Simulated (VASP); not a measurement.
Data:

```
CELL_PARAMETERS angstrom
      1.86585    -5.22499     0.00000
      1.86585     5.22499     0.00000
      0.00000     0.00000     4.48515
ATOMIC_POSITIONS crystal
  Gd 0.86240 0.13760 0.25000
  Gd 0.13760 0.86240 0.75000
  Pd 0.58550 0.41450 0.25000
  Pd 0.41450 0.58550 0.75000
```

Calculation: PBEsol GGA, VASP's PBE PAW potentials (set 64) (plane waves; VASP). Run with 400 eV cut-off, 10×10×8 Γ-centred mesh, tetrahedra with Blöchl corrections, potentials Gd_3 Pd.

The 4f electrons are frozen in the core of the lanthanide potential, so the 4f levels and their magnetism are missing from this metal's density of states.

**Question.** Tabulate the total density of states (states/eV per cell) against energy (eV; zero at the valence-band maximum or, without a gap, the Fermi level).

**Answer.** 
```csv
E (eV),DOS (states/eV)
-9.95,0.00
-9.76,0.00
-9.56,0.00
-9.47,0.00
-9.28,0.00
-9.09,0.00
-8.90,0.00
-8.80,0.00
-8.61,0.00
-8.42,0.00
-8.23,0.00
-8.13,0.00
-7.94,0.00
-7.75,0.00
-7.56,0.00
-7.37,0.00
-7.28,0.00
-7.09,0.00
-6.89,0.00
-6.70,0.00
-6.61,0.00
-6.42,0.00
-6.23,0.00
-6.04,0.05
-5.85,0.17
-5.75,0.20
-5.56,0.27
-5.37,0.35
-5.18,0.44
-5.08,0.49
-4.89,0.64
-4.70,0.90
-4.51,3.28
-4.42,6.13
-4.22,10.8
-4.03,12.1
-3.84,11.8
-3.65,8.67
-3.56,9.01
-3.37,7.78
-3.18,7.10
-2.98,8.30
-2.89,10.3
-2.70,9.63
-2.51,10.1
-2.32,3.47
-2.13,2.10
-2.03,2.09
-1.84,2.35
-1.65,3.03
-1.46,4.26
-1.36,2.16
-1.17,0.03
-0.98,0.31
-0.79,1.12
-0.70,1.51
-0.51,2.31
-0.32,2.84
-0.12,2.58
0.07,2.70
0.16,2.73
0.35,2.58
0.54,3.04
0.73,3.08
0.83,3.00
```
The table stops here because the run held only 23 bands, too few for the density of states at higher energies.
Within 2 eV below the Fermi level the largest weight inside VASP's projection spheres is Gd d, then Pd d.

The structure comes from a measured GdPd entry (Cmcm) of the Crystallography Open Database, whose conditions weren't checked. It was relaxed first.
